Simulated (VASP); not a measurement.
A cell of BP (zinc blende) near equilibrium:

```
BP
1.0
    0.00000     2.27315     2.27315
    2.27315     0.00000     2.27315
    2.27315     2.27315     0.00000
B P
1 1
Cartesian
  0.00000   0.00000   0.00000
  1.13657   1.13657   1.13657
```

Method: PBE GGA, VASP's PBE PAW potentials (set 64) (plane waves; VASP).

```csv
run,ΔE (meV/atom),σxx,σyy,σzz,"largest shear component, with its sign (GPa)",gap (eV)
as it is,0.0,0.00,0.00,0.00,0.00,1.25
after one change,11.5,-7.61,-2.63,-7.61,0.00,1.01
```
Stress is in GPa, positive when the cell is compressed; gaps are those on the k-mesh, and 0.00 means metallic.

Problem. Which change was made?
(A) isotropic strain of +0.5 %
(B) biaxial strain of +2.0 % in the xz plane
(C) shear strain γ_xz = -0.5 % with the ions relaxed
(D) uniaxial strain of +0.5 % along x

Solution. B, biaxial strain of +2.0 % in the xz plane

The compound is BP in the zinc blende structure.
